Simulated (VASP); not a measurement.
```xyz
95
Lattice="10.1254 0.0000 0.0000 0.0000 10.1254 0.0000 0.0000 0.0000 10.1254" Properties=species:S:1:pos:R:3 pbc="T T T"
Hf     5.0374     0.0153    10.1175
Hf     7.6100     2.5487    10.1149
Hf     7.6080    10.1049     2.5196
Hf     0.0405     0.0333     0.0243
Hf     2.5321     2.5633    10.1234
Hf     5.0231     5.0195    10.0931
Hf     7.6088     7.6008    10.1033
Hf     2.5503     0.0290     2.5294
Hf     5.1113     2.4813     2.4835
Hf     7.5697     5.0746     2.5181
Hf     5.0291    10.1020     5.0183
Hf     7.5764     2.5281     5.0959
Hf     7.5964    10.0766     7.6263
Hf    10.1186     5.0293    10.1074
Hf     2.5309     7.5876    10.1165
Hf     0.0056     2.5242     2.5556
Hf     2.4454     5.1138     2.4824
Hf     5.0574     7.5699     2.5148
Hf    10.1220    10.1223     5.0514
Hf     2.4745     2.4267     5.1517
Hf     5.1689     5.1744     5.0996
Hf     7.6284     7.6093     5.0763
Hf     2.5366    10.0941     7.6589
Hf     5.0685     2.5374     7.5323
Hf     7.6108     5.0857     7.6213
Hf    10.0995     7.6454     2.5573
Hf     0.0069     5.0083     5.0114
Hf     2.5286     7.5942     5.0899
Hf    10.1135     2.5207     7.6188
Hf     2.5471     5.0715     7.5002
Hf     5.0785     7.6001     7.6194
Hf    10.1021     7.5861     7.6039
O      6.3681     1.1197     0.9969
O      8.7158     3.7291     3.6029
O      8.9232     3.8484     1.0754
O      1.3155     6.4424     3.4968
O      8.9579     1.2262     4.0010
O      1.3942     3.5921     6.5641
O      1.3124     1.3652     1.2356
O      3.8578     3.8755     1.2367
O      6.4676     6.4149     3.7157
O      6.0619     6.1221     1.2472
O      8.7426     8.8031     3.6346
O      8.9596     8.8901     1.0371
O      1.3530     1.2738     3.7432
O      3.9383     1.4139     3.9760
O      6.4793     3.8369     6.5100
O      5.9792     3.7741     3.9472
O      8.8859     6.3372     6.4828
O      8.9298     6.2940     3.9870
O      1.4313     8.6297     6.5516
O      6.0528     1.4005     5.9855
O      8.7477     3.7382     8.6877
O      8.9729     3.8322     6.1679
O      1.4068     6.4118     8.5314
O      8.9323     1.1680     9.0376
O      1.2761     3.8518     1.4006
O      1.0481     6.4193     0.9757
O      3.6735     8.7706     3.6087
O      3.9182     8.9076     1.0814
O      6.4889     1.2965     3.5118
O      1.3962     3.8497     3.9780
O      3.7962     6.4289     6.5189
O      3.8261     6.0585     3.9266
O      6.3791     8.9436     6.4801
O      6.2379     8.8671     3.9772
O      8.5819     1.3865     6.5440
O      1.0495     1.0952     6.3087
O      3.6742     3.7147     8.5870
O      3.8990     3.8371     5.8860
O      6.4153     6.3664     8.8170
O      6.3682     6.4213     6.2994
O      8.7509     8.7703     8.6842
O      8.9517     8.9155     6.2313
O      1.3972     1.3530     8.7964
O      3.8885     1.2226     9.0376
O      6.4860     3.6212     1.4189
O      6.2451     3.8619     9.0017
O      8.6226     6.4260     1.4738
O      8.9615     6.3436     9.0459
O      1.3875     8.8849     1.4753
O      1.1585     8.8876     4.0042
O      3.5690     1.3242     6.5654
O      1.3448     6.0974     5.9869
O      3.7124     8.7802     8.7110
O      3.8744     8.9009     6.1698
O      6.4370     1.3801     8.5430
O      1.1700     3.8618     9.0205
O      3.5511     6.4795     1.4204
O      3.8913     6.2894     9.0116
O      6.4671     8.6628     1.4832
O      6.3005     8.9188     9.0427
O      8.8449     1.3376     1.4809
O      1.1208     8.8949     9.0465
O      3.8021     1.2885     1.4019
```

All values below come from PBE GGA, VASP's PBE PAW potentials (set 64) (plane waves; VASP). Numerical set-up: PREC = Normal, LREAL = Auto, ISYM = 0, EDIFF = 1E-5, 400 eV cut-off, 1×1×1 Γ-centred mesh, Gaussian smearing of 0.050 eV, potentials Hf O. Starting moments (MAGMOM): 95*0.0211. The cell's moment is fixed (NUPDOWN = 2), which holds the neutral oxygen vacancy in a triplet. This is an excited state: the ground state is the closed-shell singlet.

At this cut-off the stress carries a Pulay error, which pulls relaxed volumes low. The supercell is sampled at Γ alone, which is coarse: total energies, pressure and levels can be off, energies of defects by several tenths of an eV.

Question: The ions are relaxed. Predict the relaxed structure.

Answer: 
```xyz
95
Lattice="10.1254 0.0000 0.0000 0.0000 10.1254 0.0000 0.0000 0.0000 10.1254" Properties=species:S:1:pos:R:3 pbc="T T T"
Hf     5.0246     0.0027    10.1010
Hf     7.5840     2.5442    10.1077
Hf     7.5986    10.1017     2.5114
Hf     0.0011    10.1249     0.0008
Hf     2.5085     2.5310    10.1192
Hf     5.0588     5.0613     0.0009
Hf     7.6048     7.5823    10.1235
Hf     2.5190    10.1033     2.5313
Hf     5.0987     2.4666     2.4713
Hf     7.5750     5.0829     2.5214
Hf     5.0614     0.0145     5.0550
Hf     7.5649     2.5337     5.0516
Hf     7.6025    10.1238     7.6183
Hf     0.0156     5.0494     0.0148
Hf     2.5533     7.5880     0.0044
Hf    10.1045     2.5242     2.5123
Hf     2.5086     5.0888     2.5228
Hf     5.0803     7.5931     2.5176
Hf    10.0972    10.1095     5.0343
Hf     2.4570     2.4517     5.1143
Hf     5.1317     5.1229     5.1257
Hf     7.6093     7.6256     5.0744
Hf     2.5032    10.1040     7.6031
Hf     5.0522     2.5352     7.5704
Hf     7.6170     5.0892     7.6019
Hf     0.0018     7.5957     2.5389
Hf    10.1188     5.0586     5.0509
Hf     2.5393     7.5756     5.0680
Hf    10.0864     2.5245     7.6005
Hf     2.5106     5.0642     7.5561
Hf     5.0785     7.6240     7.6092
Hf     0.0177     7.5834     7.6066
O      6.2020     1.2758     1.0677
O      8.7329     3.7894     3.6171
O      8.9880     3.7603     1.0782
O      1.3630     6.3912     3.6032
O      8.9915     1.3293     3.9823
O      1.3610     3.7183     6.5349
O      1.1318     1.2956     1.0924
O      3.9117     3.7877     1.1652
O      6.4255     6.3422     3.6601
O      6.2171     6.3310     1.1086
O      8.7589     8.8503     3.6265
O      8.9760     8.8372     1.0854
O      1.3787     1.2956     3.6230
O      3.9371     1.4181     3.9788
O      6.4228     3.8366     6.5004
O      6.0581     3.7313     3.9490
O      8.7861     6.3537     6.5099
O      8.9705     6.3778     3.9892
O      1.4076     8.7719     6.5139
O      6.1493     1.3718     6.1148
O      8.7154     3.7465     8.6741
O      8.9720     3.7642     6.1368
O      1.4122     6.3614     8.6773
O      8.9647     1.2719     9.0378
O      1.3847     3.7536     1.4522
O      1.1663     6.3420     1.0952
O      3.6862     8.8042     3.6211
O      3.9251     8.8298     1.0933
O      6.4752     1.2778     3.5985
O      1.2712     3.8220     3.9772
O      3.7353     6.3462     6.5212
O      3.8484     6.1984     3.9598
O      6.4366     8.8943     6.4973
O      6.2094     8.8173     3.9769
O      8.6857     1.3129     6.4998
O      1.1052     1.2456     6.1761
O      3.6719     3.7918     8.6533
O      3.8713     3.7596     5.9832
O      6.4650     6.3662     8.6995
O      6.2617     6.4245     6.1907
O      8.7451     8.8044     8.6772
O      8.9897     8.8281     6.1645
O      1.3781     1.2989     8.6898
O      3.9186     1.3339     9.0396
O      6.4805     3.7415     1.4349
O      6.1851     3.7624     9.0380
O      8.7431     6.3659     1.4580
O      8.9969     6.3426     9.0489
O      1.3851     8.8188     1.4491
O      1.1611     8.8358     3.9856
O      3.6414     1.2846     6.5254
O      1.1953     6.3018     6.1414
O      3.6904     8.8535     8.6891
O      3.9281     8.8150     6.1395
O      6.4332     1.3130     8.6494
O      1.1286     3.7589     9.0423
O      3.6762     6.3844     1.4515
O      3.9492     6.3909     9.0542
O      6.4551     8.7912     1.4519
O      6.2228     8.8405     9.0498
O      8.7301     1.3055     1.4474
O      1.1513     8.8304     9.0446
O      3.6581     1.2831     1.4335
``` The cell ends with 2.00 μB, on the first 30 sites 0.03 0.02 0.03 0.02 0.03 0.03 0.02 0.04 0.14 0.03 0.07 0.04 0.02 0.03 0.03 0.03 0.22 0.03 0.03 0.09 0.04 0.03 0.03 0.02 0.03 0.02 0.03 0.02 0.02 0.02 μB.

Question: How much energy does the relaxation gain?

Answer: The energy (σ→0) changes by -15.4 meV/atom, in 66 ionic steps.

```csv
step,E(σ→0) (eV),max force (eV/Å),pressure (GPa),volume (Å³)
1,-958.7982,1.302,0.66,1038.09
2,-959.3755,1.095,-0.15,1038.09
3,-959.4095,0.819,-0.06,1038.09
4,-959.6730,1.179,-0.32,1038.09
5,-959.6913,0.590,-0.29,1038.09
6,-959.8491,0.535,-0.28,1038.09
7,-959.8499,0.572,-0.27,1038.09
8,-959.9365,0.325,-0.33,1038.09
9,-959.9368,0.341,-0.34,1038.09
10,-960.0068,0.336,-0.40,1038.09
11,-960.0077,0.364,-0.40,1038.09
12,-960.0610,0.358,-0.40,1038.09
13,-960.0651,0.359,-0.39,1038.09
14,-960.1147,0.203,-0.34,1038.09
15,-960.1259,0.279,-0.29,1038.09
16,-960.1576,0.168,-0.30,1038.09
17,-960.1610,0.197,-0.31,1038.09
18,-960.1855,0.141,-0.34,1038.09
19,-960.1872,0.169,-0.35,1038.09
20,-960.2029,0.124,-0.38,1038.09
21,-960.2038,0.166,-0.39,1038.09
22,-960.2170,0.124,-0.40,1038.09
23,-960.2178,0.149,-0.41,1038.09
24,-960.2277,0.089,-0.44,1038.09
25,-960.2290,0.113,-0.45,1038.09
```

The cell is a supercell with a defect, built from HfO2 (fluorite, the high-temperature cubic form, which is unstable at 0 K; the monoclinic form is the stable one): vac_O, a neutral oxygen vacancy. The oxygens start off their fluorite sites and stay off them throughout the cell, so the energy gained isn't that of the vacancy's surroundings alone.
